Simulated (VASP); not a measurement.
```xyz
12
Lattice="6.0931 0.0000 0.0000 0.0000 4.3085 0.0000 0.0000 0.0000 28.0324" Properties=species:S:1:pos:R:3 pbc="T T T"
Cd     5.7474     0.0000    18.8708
Cd     3.1600     2.1542    17.3981
Cd     0.0874     0.0000    15.0209
Cd     3.1340     2.1542    13.0115
Cd     0.1135     0.0000    10.6342
Cd     2.7008     2.1542     9.1616
Se     1.6271     0.0000    17.1913
Se     4.5377     2.1542    19.6207
Se     1.5964     0.0000    12.8698
Se     4.6429     2.1542    15.1625
Se     1.4912     0.0000     8.4117
Se     4.6737     2.1542    10.8410
```

Level of theory: PBEsol GGA, VASP's PBE PAW potentials (set 64) (plane waves; VASP). Numerical set-up: PREC = Normal, 400 eV cut-off, 4×5×1 Γ-centred mesh, Gaussian smearing of 0.050 eV, potentials Cd Se.

### Question
What does the run give for the energy per atom (σ→0), band gap (on the k-mesh) with the smallest direct gap where there is one?

### Answer

| Property | Result |
|---|---|
| band gap (on the k-mesh) | 1.10 eV |
| smallest direct gap (on the k-mesh) | 1.10 eV |
| energy per atom (σ→0) | -2.995 eV/atom |

The absolute energy has meaning only against runs of the same code, potentials and settings.

The cell is a thin slab with vacuum, built from CdSe (zinc blende, whereas wurtzite is the usual form): (110) face.
